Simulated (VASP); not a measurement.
# LuBi (F-43m) in VASP: a series of runs

Runs on LuBi. Level: PBEsol. Tasks: single point.

Everything below comes from runs of VASP 6.6.1. Logs are shortened: lines on timing, memory, paths and dates and some standing lists are left out, and cuts for length are marked.

### Step 1. The cell of the first run

The structure is cubic, space group F-43m (No. 216). The conventional cell has a = 6.780 Å, b = 6.780 Å, c = 6.780 Å, α = 90.00°, β = 90.00°, γ = 90.00°. Within 3.9 Å of Lu (site symmetry -43m) lie 4 Bi at 2.94 Å. Bi (site symmetry -43m) has 4 Lu at 2.94 Å within 3.9 Å.

### Step 2. Single point, PBEsol (38.96 Å³/atom)

INCAR reads:

```
SYSTEM = LuBi
PREC = Accurate
ENCUT = 520
EDIFF = 1E-7
ISMEAR = 0
SIGMA = 0.05
LREAL = .FALSE.
LASPH = .TRUE.
NELM = 100
ALGO = Normal
ISIF = 2
LWAVE = .FALSE.
LCHARG = .TRUE.
GGA = PS
LELF = .TRUE.
LVHAR = .TRUE.
NBANDS = 27
```

KPOINTS reads:

```
regular mesh
0
G
  8 8 8
  0 0 0
```

POSCAR reads:

```
LuBi
1.0
    0.0000000000      3.3901630623      3.3901630623
    3.3901630623      0.0000000000      3.3901630623
    3.3901630623      3.3901630623      0.0000000000
Lu Bi
1 1
Direct
    0.0000000000      0.0000000000      0.0000000000
    0.2500000000      0.2500000000      0.2500000000
```

Potentials or basis: VASP PAW PBE potentials, release 64 (Lu, Bi_d).

Launch:

```
$ cat potpaw_PBE.64/Lu/POTCAR potpaw_PBE.64/Bi_d/POTCAR > POTCAR
$ mpirun -np 1 vasp_std > vasp.out
```

OUTCAR:

```text
SYSTEM = LuBi
   PREC = Accurate
   ENCUT = 520
   EDIFF = 1E-7
   ISMEAR = 0
   LREAL = .FALSE.
   LASPH = .TRUE.
   NELM = 100
   ISIF = 2
   GGA = PS

 ion  position               nearest neighbor table
   1  0.000  0.000  0.000-   2 2.94   2 2.94   2 2.94   2 2.94
   2  0.250  0.250  0.250-   1 2.94   1 2.94   1 2.94   1 2.94

  LATTYP: Found a face centered cubic cell.
 ALAT       =     6.7803261246

  Lattice vectors:

 A1 = (   0.0000000000,   3.3901630623,   3.3901630623)
 A2 = (   3.3901630623,   0.0000000000,   3.3901630623)
 A3 = (   3.3901630623,   3.3901630623,   0.0000000000)

Analysis of symmetry for initial positions (statically):
=====================================================================
 Subroutine PRICEL returns:
 Original cell was already a primitive cell.

 Routine SETGRP: Setting up the symmetry group for a
 face centered cubic supercell.

 Subroutine GETGRP returns: Found 24 space group operations
 (whereof 24 operations were pure point group operations)
 out of a pool of 48 trial point group operations.

The static configuration has the point symmetry T_d .

Analysis of symmetry for dynamics (positions and initial velocities):
=====================================================================
 Subroutine PRICEL returns:
 Original cell was already a primitive cell.

 Routine SETGRP: Setting up the symmetry group for a
 face centered cubic supercell.

 Subroutine GETGRP returns: Found 24 space group operations
 (whereof 24 operations were pure point group operations)
 out of a pool of 48 trial point group operations.

The dynamic configuration has the point symmetry T_d .

 Subroutine INISYM returns: Found 24 space group operations
 (whereof 24 operations are pure point group operations),
 and found     1 'primitive' translations

----------------------------------------------------------------------------------------

                                     Primitive cell

  volume of cell :      77.9277

  direct lattice vectors                    reciprocal lattice vectors
     0.000000000  3.390163062  3.390163062    -0.147485531  0.147485531  0.147485531
     3.390163062  0.000000000  3.390163062     0.147485531 -0.147485531  0.147485531
     3.390163062  3.390163062  0.000000000     0.147485531  0.147485531 -0.147485531

  length of vectors
     4.794414581  4.794414581  4.794414581     0.255452433  0.255452433  0.255452433

  position of ions in fractional coordinates (direct lattice)
     0.000000000  0.000000000  0.000000000
     0.250000000  0.250000000  0.250000000

  ion indices of the primitive-cell ions
   primitive index   ion index
                 1           1
                 2           2

----------------------------------------------------------------------------------------

 KPOINTS: regular mesh

Automatic generation of k-mesh.
 Grid dimensions read from file:
 generate k-points for:    8    8    8

 Generating k-lattice:

  Cartesian coordinates                     Fractional coordinates (reciprocal lattice)
    -0.018435691  0.018435691  0.018435691     0.125000000  0.000000000  0.000000000
     0.018435691 -0.018435691  0.018435691     0.000000000  0.125000000  0.000000000
     0.018435691  0.018435691 -0.018435691     0.000000000  0.000000000  0.125000000

  Length of vectors
     0.031931554  0.031931554  0.031931554

  Shift w.r.t. Gamma in fractional coordinates (k-lattice)
     0.000000000  0.000000000  0.000000000

 Subroutine IBZKPT returns following result:
 ===========================================

 Found     29 irreducible k-points:

 Following reciprocal coordinates:
            Coordinates               Weight
  0.000000  0.000000  0.000000      1.000000
  0.125000  0.000000  0.000000      8.000000
  0.250000  0.000000  0.000000      8.000000
  0.375000  0.000000  0.000000      8.000000
  0.500000  0.000000  0.000000      4.000000
  0.125000  0.125000  0.000000      6.000000
[... 16 lines left out ...]
  0.500000  0.250000  0.125000     48.000000
 -0.375000  0.250000  0.125000     24.000000
 [... further k-points ...]
   k-points           NKPTS =     29   k-points in BZ     NKDIM =     29   number of bands    NBANDS=     27
   number of dos      NEDOS =    301   number of ions     NIONS =      2
   total plane-waves  NPLWV =  46656
   dimension x,y,z NGX =    36 NGY =   36 NGZ =   36
   dimension x,y,z NGXF=    72 NGYF=   72 NGZF=   72
   ions per type =               1   1
   NGX,Y,Z   is equivalent  to a cutoff of  12.48, 12.48, 12.48 a.u.
   NGXF,Y,Z  is equivalent  to a cutoff of  24.97, 24.97, 24.97 a.u.
 SYSTEM =  LuBi
   PREC   = accura    normal or accurate (medium, high low for compatibility)
   ISTART =      0    job   : 0-new  1-cont  2-samecut
   ICHARG =      2    charge: 1-file 2-atom 10-const
   ISPIN  =      1    spin polarized calculation?
   LNONCOLLINEAR =      F non collinear calculations
   LSORBIT =      F    spin-orbit coupling
   LASPH  =      T    aspherical Exc in radial PAW
   ENCUT  =  520.0 eV  38.22 Ry    6.18 a.u.   8.91  8.91  8.91*2*pi/ulx,y,z
   NELM   =    100;   NELMIN=  2; NELMDL= -5     # of ELM steps
   EDIFF  = 0.1E-06   stopping-criterion for ELM
   LREAL  =      F    real-space projection
   EDIFFG = 0.1E-05   stopping-criterion for IOM
   NSW    =      0    number of steps for IOM
   IBRION =     -1    ionic relax: 0-MD 1-quasi-New 2-CG
   NFREE  =      0    steps in history (QN), initial steepest desc. (CG)
   ISIF   =      2    stress and relaxation
   ISYM   =      2    0-nonsym 1-usesym 2-fastsym
   POTIM  = 0.5000    time-step for ionic-motion
   TEBEG  =    0.0;   TEEND  =   0.0 temperature during run
   PSTRESS=    0.0 pullay stress
   NELECT =      40.0000    total number of electrons
   NUPDOWN=      -1.0000    fix difference up-down
   EMIN   =  10.00;   EMAX   =-10.00  energy-range for DOS
   EFERMI =   0.00;   METHOD = LEGACY
   ISMEAR =     0;   SIGMA  =   0.05  broadening in eV -4-tet -1-fermi 0-gaus
   EFERMI_NEDOS =   21; number of points for ismear=-14 and -15
   IALGO  =     38    algorithm
   IMIX   =      4    mixing-type and parameters
     AMIX     =   0.40;   BMIX     =  1.00
     AMIX_MAG =   1.60;   BMIX_MAG =  1.00
  volume/ion in A,a.u.               =      38.96       262.94
  Fermi-wavevector in a.u.,A,eV,Ry     =   1.310783  2.477021 23.376890  1.718153
  Thomas-Fermi vector in A             =   2.441290
   LORBIT       =      0    0 simple, 1 ext, 2 COOP (PROOUT), +10 PAW based schemes
   GGA     = PS    functional components
   LHFCALC =     F    Hartree Fock is set to
   AEXX    =    0.0000 exact exchange contribution
   IVDW    =     0    specifies the selected vdW correction
   LEPSILON=     F    determine dielectric tensor
   LRPA    =     F    only Hartree local field effects (RPA)
 non-spin polarized calculation
 Gauss-broadening in eV      SIGMA  =   0.05
  energy-cutoff  :      520.00
  volume of cell :       77.93
 maximum number of plane-waves:      2120
   NGX = 17   NGY = 17   NGZ = 17

 number of electron      40.0000003 magnetization

 Free energy of the ion-electron system (eV)
  ---------------------------------------------------
  ext. energy  EPLUGINS =         0.00000000
  ---------------------------------------------------
  free energy    TOTEN  =        -9.64476245 eV

  energy without entropy =       -9.64476245  energy(sigma->0) =       -9.64476245

 E-fermi :   2.2398     XC(G=0):  -9.0139

 val. band max:        1.8566996265   @ k =   0.5000   0.5000   0.0000
 cond. band min:       3.2253314166   @ k =   0.5000   0.5000   0.0000
 fundamental gap:      1.3686317901
 Fermi energy:         2.2398083293

 k-point     1 :       0.0000    0.0000    0.0000
  band No.  band energies     occupation
      1     -54.1147      2.00000
      2     -24.7908      2.00000
      3     -24.7908      2.00000
      4     -24.7908      2.00000
      5     -18.8281      2.00000
      6     -18.8281      2.00000
[... 19 lines left out ...]
     26       8.7728      0.00000
     27       9.2148      0.00000

 k-point     2 :       0.1250    0.0000    0.0000
  band No.  band energies     occupation
      1     -54.1147      2.00000
      2     -24.7918      2.00000
      3     -24.7907      2.00000
      4     -24.7907      2.00000
      5     -18.8322      2.00000
      6     -18.8297      2.00000
[... 19 lines left out ...]
     26       8.5869      0.00000
     27       8.9911      0.00000

 k-point     3 :       0.2500    0.0000    0.0000
  band No.  band energies     occupation
      1     -54.1146      2.00000
      2     -24.7942      2.00000
      3     -24.7905      2.00000
      4     -24.7905      2.00000
      5     -18.8422      2.00000
      6     -18.8324      2.00000
[... 19 lines left out ...]
     26       7.8653      0.00000
     27       8.8649      0.00000

 k-point     4 :       0.3750    0.0000    0.0000
  band No.  band energies     occupation
      1     -54.1145      2.00000
      2     -24.7966      2.00000
      3     -24.7903      2.00000
      4     -24.7903      2.00000
      5     -18.8521      2.00000
      6     -18.8343      2.00000
[... 19 lines left out ...]
     26       7.0072      0.00000
     27       9.7220      0.00000
[... 516 lines left out ...]
      4     -24.7904      2.00000
      5     -18.8470      2.00000
      6     -18.8356      2.00000
[... 19 lines left out ...]
     26       7.6628      0.00000
     27       8.9066      0.00000

 k-point    23 :       0.5000    0.2500    0.1250
  band No.  band energies     occupation
      1     -54.1145      2.00000
      2     -24.7961      2.00000
      3     -24.7920      2.00000
      4     -24.7902      2.00000
      5     -18.8527      2.00000
      6     -18.8397      2.00000
[... 19 lines left out ...]
     26       7.5868      0.00000
     27       9.4210      0.00000

 k-point    24 :      -0.3750    0.2500    0.1250
  band No.  band energies     occupation
      1     -54.1145      2.00000
      2     -24.7963      2.00000
      3     -24.7925      2.00000
      4     -24.7901      2.00000
      5     -18.8551      2.00000
      6     -18.8413      2.00000
[... 19 lines left out ...]
     26       7.5730      0.00000
     27      10.3002      0.00000

 [... further k-points ...]

------------------------ aborting loop because EDIFF is reached ----------------------------------------

  FORCE on cell =-STRESS in cart. coord.  units (eV):
  Direction    XX          YY          ZZ          XY          YZ          ZX
  --------------------------------------------------------------------------------------
  -------------------------------------------------------------------------------------
  Total        0.7992208      0.7992208      0.7992208     -0.0000000      0.0000000      0.0000000
  in kB       16.4318164     16.4318164     16.4318164     -0.0000000      0.0000000      0.0000000
  external PRESSURE =      16.4318164 kB  Pullay stress =       0.0000000 kB

 VOLUME and BASIS-vectors are now :
 -----------------------------------------------------------------------------
  energy-cutoff  :      520.00
  volume of cell :       77.93
      direct lattice vectors                 reciprocal lattice vectors
     0.000000000  3.390163062  3.390163062    -0.147485531  0.147485531  0.147485531
     3.390163062  0.000000000  3.390163062     0.147485531 -0.147485531  0.147485531
     3.390163062  3.390163062  0.000000000     0.147485531  0.147485531 -0.147485531

 POSITION                                       TOTAL-FORCE (eV/Angst)
 -----------------------------------------------------------------------------------
      0.00000      0.00000      0.00000        -0.000000     -0.000000     -0.000000
      1.69508      1.69508      1.69508         0.000000      0.000000      0.000000
 -----------------------------------------------------------------------------------
    total drift:                                0.000001      0.000001      0.000001

  FREE ENERGIE OF THE ION-ELECTRON SYSTEM (eV)
  ---------------------------------------------------
  free  energy   TOTEN  =        -9.6447624541 eV

  energy  without entropy=       -9.6447624541  energy(sigma->0) =       -9.64476245
```

Wall time 59 s (1 thread of Intel Xeon Platinum 8259CL at 2.50GHz (Skylake/Cascade Lake), shared host); peak memory 0.24 GiB.

Results:

| Property | Result |
| --- | --- |
| Free energy | -9.6448 eV |
| Pressure | 1.6 GPa |
| Band gap on the k mesh | 1.37 eV |

Levels at points of the mesh, in eV from the valence-band top:
```
           k point  band 18  band 19  band 20  band 21  band 22  band 23
(0.00, 0.00, 0.00)    -0.44    -0.44    -0.44     1.97     3.11     3.11
(0.50, 0.00, 0.00)    -2.30    -0.22    -0.22     2.69     3.33     3.33
(0.50, 0.50, 0.00)    -2.44     0.00     0.00     1.37     2.42     3.61
```

Caveat: the PAW data sets were made with another functional, which shifts forces and pressure a little; spin-orbit coupling is left out, which moves the levels of the heavy elements.

### Step 3. Single point, PBEsol (39.78 Å³/atom)

This run uses another cell than the first one, of 39.78 Å³/atom.

INCAR reads:

```
SYSTEM = LuBi
PREC     = Accurate       ! precision mode
ENCUT    = 520            ! plane-wave cutoff, eV
EDIFF    = 1E-7           ! SCF threshold, eV
ISMEAR   = 0              ! smearing method
SIGMA    = 0.05           ! smearing width, eV
LREAL    = .FALSE.        ! projectors in reciprocal space
LASPH    = .TRUE.         ! aspherical terms in the spheres
NELM     = 60             ! most SCF steps
ALGO     = Normal         ! electronic algorithm
ISIF     = 2              ! what is computed and relaxed
LWAVE    = .FALSE.        ! write WAVECAR
LCHARG   = .FALSE.        ! write CHGCAR
GGA      = PS             ! functional
NBANDS   = 27             ! bands
```

KPOINTS reads:

```
Automatic mesh
0
G
  8 8 8
  0 0 0
```

POSCAR reads:

```
LuBi
1.0
    0.0000000000      3.4135442361      3.4135442361
    3.4135442361      0.0000000000      3.4135442361
    3.4135442361      3.4135442361      0.0000000000
Lu Bi
1 1
Direct
    0.0000000000      0.0000000000      0.0000000000
    0.2500000000      0.2500000000      0.2500000000
```

Potentials or basis: VASP PAW PBE potentials, release 64 (Lu, Bi_d).

Launch:

```
$ cat potpaw_PBE.64/Lu/POTCAR potpaw_PBE.64/Bi_d/POTCAR > POTCAR
$ mpirun -np 1 vasp_std > vasp.out
```

Wall time 53 s (1 thread of Intel Xeon Platinum 8259CL at 2.50GHz (Skylake/Cascade Lake), shared host); peak memory 0.25 GiB.

It converged, with:

```
Free energy            : -9.6576 eV
Pressure               : 0.8 GPa
Band gap on the k mesh : 1.39 eV
```

Levels at points of the mesh, in eV from the valence-band top:
```csv
k point,band 17,band 18,band 19,band 20,band 21,band 22,band 23,band 24
"(0.00, 0.00, 0.00)",-4.62,-0.41,-0.41,-0.41,1.89,3.09,3.09,6.84
"(0.50, 0.00, 0.00)",-4.64,-2.26,-0.20,-0.20,2.65,3.30,3.30,4.35
"(0.50, 0.50, 0.00)",-4.63,-2.39,0.00,0.00,1.39,2.39,3.58,3.82
```

Caveat: the PAW data sets were made with another functional, which shifts forces and pressure a little; spin-orbit coupling is left out, which moves the levels of the heavy elements. A k mesh can miss the band edges.

### Step 4. Single point, PBEsol (41.40 Å³/atom)

This run uses another cell than the first one, of 41.40 Å³/atom.

INCAR reads:

```
SYSTEM = LuBi
PREC = Accurate
ENCUT = 520
EDIFF = 1E-6
ISMEAR = 0
SIGMA = 0.05
LREAL = .FALSE.
LASPH = .TRUE.
NELM = 100
ALGO = Normal
ISIF = 2
LWAVE = .FALSE.
LCHARG = .TRUE.
GGA = PS
LELF = .TRUE.
LVHAR = .TRUE.
NBANDS = 27
```

KPOINTS reads:

```
regular mesh
0
G
  8 8 8
  0 0 0
```

POSCAR reads:

```
LuBi
1.0
    0.0000000000      3.4593690899      3.4593690899
    3.4593690899      0.0000000000      3.4593690899
    3.4593690899      3.4593690899      0.0000000000
Lu Bi
1 1
Direct
    0.0000000000      0.0000000000      0.0000000000
    0.2500000000      0.2500000000      0.2500000000
```

Launch:

```
$ cat potpaw_PBE.64/Lu/POTCAR potpaw_PBE.64/Bi_d/POTCAR > POTCAR
$ mpirun -np 1 vasp_std > vasp.out
```

Wall time 58 s (1 thread of Intel Xeon Platinum 8259CL at 2.50GHz (Skylake/Cascade Lake), shared host); peak memory 0.24 GiB.

Results (log left out):

```
Free energy            : -9.6587 eV
Pressure               : -0.8 GPa
Band gap on the k mesh : 1.44 eV
```

Levels at points of the mesh, in eV from the valence-band top:
```
           k point  band 18  band 19  band 20  band 21  band 22  band 23
(0.00, 0.00, 0.00)    -0.36    -0.36    -0.36     1.75     3.05     3.05
(0.50, 0.00, 0.00)    -2.18    -0.17    -0.17     2.59     3.25     3.25
(0.50, 0.50, 0.00)    -2.30     0.00     0.00     1.44     2.33     3.52
```

Caveat: the PAW data sets were made with another functional, which shifts forces and pressure a little; spin-orbit coupling is left out, which moves the levels of the heavy elements. A k mesh can miss the band edges.

### Step 5. Summary

```csv
cell,gap on the mesh (eV),pressure (GPa)
"a = 4.794 Å, angles 60.0°, 2 atoms",1.37,1.6
"a = 4.827 Å, angles 60.0°, 2 atoms",1.39,0.8
"a = 4.892 Å, angles 60.0°, 2 atoms",1.44,-0.8
```

Alike in all rows: task single point; level PBEsol; potentials or basis VASP PAW PBE potentials, release 64 (Lu, Bi_d); no spin polarisation; k mesh 8 × 8 × 8; cutoff (eV) 520; smearing gaussian 0.05 eV.

Caveats: the PAW data sets were made with another functional, which shifts forces and pressure a little; spin-orbit coupling is left out, which moves the levels of the heavy elements.

Total energies depend on the potentials used, so only differences within one code and one set of settings carry meaning.
